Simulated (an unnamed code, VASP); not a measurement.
# One calculation of V3RuN, two programs

File INCAR:

```
PREC = Accurate
ENCUT = 600
EDIFF = 1E-6
ISMEAR = -1
SIGMA = 0.1
LREAL = False
LASPH = True
NELM = 100
ALGO = Normal
ISIF = 3
LWAVE = False
LCHARG = False
GGA = PE
IBRION = 2
NSW = 60
EDIFFG = -0.01
```

The input KPOINTS:

```
regular mesh
0
Gamma
  5 5 5
```

The input POSCAR:

```
V3RuN
1.0
    3.8899709900      0.0000000000      0.0000000000
    0.0000000000      3.8899709900      0.0000000000
    0.0000000000      0.0000000000      3.8899709900
Ru V N
1 3 1
Direct
    0.0000000000      0.0000000000      0.0000000000
    0.0000000000      0.5000000000      0.5000000000
    0.5000000000      0.0000000000      0.5000000000
    0.5000000000      0.5000000000      0.0000000000
    0.5000000000      0.5000000000      0.5000000000
```

Input for the unnamed code:

```yaml
crystal:
  lattice:
    - [3.88997099, 0.0, 0.0]
    - [0.0, 3.88997099, 0.0]
    - [0.0, 0.0, 3.88997099]
  atoms:
    - { symbol: Ru, position: [0.0, 0.0, 0.0] }
    - { symbol: V, position: [0.0, 0.5, 0.5] }
    - { symbol: V, position: [0.5, 0.0, 0.5] }
    - { symbol: V, position: [0.5, 0.5, 0.0] }
    - { symbol: "N", position: [0.5, 0.5, 0.5] }
  symmetry: { tolerance: 0.0003 }
kpoints:
  mp_grid: { grid: [5, 5, 5], shift: [0, 0, 0] }
magnetization:
  spin_polarized: false
scf:
  occupations: { method: fermi_dirac }
hamiltonian:
  pseudopotentials: { kind: paw }
  xc: pbe
basis:
  ecutwfc: 420
output:
  forces: true
  stress: true
  eigenvalues: true
relax:
  max_steps: 40
  cell: {}
```

The cell was built by a generator and needn't be a form met in nature.

Alike in both runs: task relaxation of cell and atoms; functional PBE; k mesh 5 × 5 × 5; no spin polarisation.

|  | VASP | unnamed code |
| --- | --- | --- |
| version | VASP 6.6.1 | unnamed code |
| potentials or method | VASP PAW PBE potentials, release 64 (Ru_pv, V_sv, N) | PAW plane waves |
| plane-wave cutoff (eV) | 600 | 420 |
| occupations | fermi-dirac, width 0.1 eV | fermi-dirac |
| valence electrons in the cell | 58 | 60 |

```tsv
	VASP	unnamed code	unnamed code less VASP
gap on the k mesh at the Fermi level, each at its own relaxed structure (eV)	none	none	-
relaxed volume (Å³/atom)	12.01	11.98	-0.027
relaxed cell length with the largest relative difference (Å)	3.916	3.913	-0.0029
energy change over the relaxation (meV/atom)	-4	-3	+0.7
```

A gap of «none» marks a metal or a gap that the smearing closes. The two sets of potentials don't hold the same shells in valence.

Caveats: the run has no spin polarisation. With open d or f shells a metallic result of PBE can be an artefact of self-interaction; +U or a hybrid may open a gap.
